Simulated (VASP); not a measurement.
Computed with MS2 meta-GGA, VASP's PBE PAW potentials (set 64) (plane waves; VASP 6.6.1).

A VASP calculation is set up with these files.

### POSCAR
```
Mg2Si
1
    0.0000000000     3.2173642037     3.2173642037
    3.2173642037     0.0000000000     3.2173642037
    3.2173642037     3.2173642037     0.0000000000
Mg Si
2 1
Direct
  0.2500000000   0.2500000000   0.2500000000
  0.7500000000   0.7500000000   0.7500000000
  0.0000000000   1.0000000000   0.0000000000
```

**INCAR**
```
NELM = 100   ! most electronic steps
SYSTEM = Mg2Si
METAGGA = MS2
ISIF = 2
EDIFF = 1E-7   ! SCF stop (eV)
LMIXTAU = .TRUE.
PREC = Accurate
SIGMA = 0.05   ! width (eV)
ENCUT = 520   ! plane-wave cut-off (eV)
LWAVE = .FALSE.
LCHARG = .FALSE.
ALGO = Normal
ISMEAR = 0
LREAL = .FALSE.
LASPH = .TRUE.   ! aspherical one-centre terms
```

**KPOINTS**
```
Automatic mesh
0
Gamma
6 6 6
0 0 0
```

POTCAR, in this order: Mg Si (PBE.64 set). Program: vasp_std.

The run wrote:

### OUTCAR
```
 ion  position               nearest neighbor table
   1  0.250  0.250  0.250-   3 2.79   3 2.79   3 2.79   3 2.79   2 3.22   2 3.22   2 3.22   2 3.22
                             2 3.22   2 3.22
   2  0.750  0.750  0.750-   3 2.79   3 2.79   3 2.79   3 2.79   1 3.22   1 3.22   1 3.22   1 3.22
                             1 3.22   1 3.22
   3  0.000  0.000  0.000-   2 2.79   2 2.79   2 2.79   1 2.79   1 2.79   1 2.79   2 2.79   1 2.79
  LATTYP: Found a face centered cubic cell.
 ALAT       =     6.4347284074
 Subroutine PRICEL returns:
 Original cell was already a primitive cell.
 Subroutine GETGRP returns: Found 48 space group operations
The static configuration has the point symmetry O_h .
The dynamic configuration has the point symmetry O_h .
 Subroutine INISYM returns: Found 48 space group operations
 Subroutine IBZKPT returns following result:
 Found     16 irreducible k-points:

 Following reciprocal coordinates:
            Coordinates               Weight
  0.000000  0.000000  0.000000      1.000000
  0.166667  0.000000  0.000000      8.000000
  0.333333  0.000000  0.000000      8.000000
  0.500000  0.000000  0.000000      4.000000
  0.166667  0.166667  0.000000      6.000000
  0.333333  0.166667  0.000000     24.000000
...
```

### OSZICAR
```
       N       E                     dE             d eps       ncg     rms          rms(c)
DAV:   1    -0.109975782423E+02   -0.10998E+02   -0.25775E+03   256   0.681E+02
DAV:   2    -0.253864458412E+02   -0.14389E+02   -0.14119E+02   368   0.670E+01
DAV:   3    -0.257904755951E+02   -0.40403E+00   -0.37259E+00   320   0.118E+01
DAV:   4    -0.257953238453E+02   -0.48483E-02   -0.48483E-02   416   0.108E+00
DAV:   5    -0.257953262068E+02   -0.23615E-05   -0.23615E-05   312   0.309E-02    0.536E+00
DAV:   6    -0.199535975114E+02    0.58417E+01   -0.25525E+00   256   0.139E+01    0.274E+00
DAV:   7    -0.203329531555E+02   -0.37936E+00   -0.11002E+00   264   0.904E+00    0.129E+00
DAV:   8    -0.202532449786E+02    0.79708E-01   -0.38905E-01   256   0.705E+00    0.648E-01
DAV:   9    -0.202342998858E+02    0.18945E-01   -0.12723E-01   304   0.289E+00    0.783E-01
DAV:  10    -0.202636875791E+02   -0.29388E-01   -0.81602E-02   264   0.192E+00    0.152E-01
DAV:  11    -0.202682240213E+02   -0.45364E-02   -0.59343E-03   272   0.852E-01    0.104E-01
DAV:  12    -0.202680959405E+02    0.12808E-03   -0.69459E-03   264   0.827E-01    0.693E-02
DAV:  13    -0.202689829221E+02   -0.88698E-03   -0.24383E-03   256   0.516E-01    0.250E-02
DAV:  14    -0.202689466821E+02    0.36240E-04   -0.84427E-05   320   0.112E-01    0.124E-02
DAV:  15    -0.202690106613E+02   -0.63979E-04   -0.71003E-05   272   0.835E-02    0.293E-03
DAV:  16    -0.202690017693E+02    0.88920E-05   -0.66933E-06   272   0.401E-02    0.346E-03
DAV:  17    -0.202690146598E+02   -0.12891E-04   -0.93219E-06   256   0.549E-02    0.142E-03
DAV:  18    -0.202690119819E+02    0.26779E-05   -0.19892E-06   256   0.277E-02    0.577E-04
DAV:  19    -0.202690139772E+02   -0.19953E-05   -0.13222E-07   368   0.553E-03    0.531E-04
DAV:  20    -0.202690132244E+02    0.75281E-06   -0.19649E-08   152   0.168E-03    0.318E-04
DAV:  21    -0.202690134410E+02   -0.21657E-06   -0.60117E-09   128   0.123E-03    0.163E-04
DAV:  22    -0.202690133759E+02    0.65078E-07   -0.40438E-10   128   0.281E-04
   1 F= -.20269013E+02 E0= -.20269013E+02  d E =-.105748E-10
```

File OUTCAR:
```
------------------------ aborting loop because EDIFF is reached ----------------------------------------
  FORCE on cell =-STRESS in cart. coord.  units (eV):
  Direction    XX          YY          ZZ          XY          YZ          ZX
  --------------------------------------------------------------------------------------
  Total       -1.2933647     -1.2933647     -1.2933647      0.0000000      0.0000000      0.0000000
  in kB      -31.1100656    -31.1100656    -31.1100656      0.0000000      0.0000000      0.0000000
  external PRESSURE =     -31.1100656 kB  Pullay stress =       0.0000000 kB
  volume of cell :       66.61
      direct lattice vectors                 reciprocal lattice vectors
     0.000000000  3.217364204  3.217364204    -0.155406714  0.155406714  0.155406714
     3.217364204  0.000000000  3.217364204     0.155406714 -0.155406714  0.155406714
     3.217364204  3.217364204  0.000000000     0.155406714  0.155406714 -0.155406714
 POSITION                                       TOTAL-FORCE (eV/Angst)
 -----------------------------------------------------------------------------------
      1.60868      1.60868      1.60868        -0.000000      0.000000     -0.000000
      4.82605      4.82605      4.82605         0.000000     -0.000000      0.000000
      0.00000      0.00000      0.00000        -0.000000     -0.000000     -0.000000
 -----------------------------------------------------------------------------------
    total drift:                               -0.000000      0.000000      0.000000
  FREE ENERGIE OF THE ION-ELECTRON SYSTEM (eV)
  ---------------------------------------------------
  free  energy   TOTEN  =       -20.2690133759 eV

  energy  without entropy=      -20.2690133759  energy(sigma->0) =      -20.26901338
```
(Selected blocks of OUTCAR.)

The compound is Mg2Si in the antifluorite structure. This cell is one point of a volume scan, at 1.06 of the reference volume.
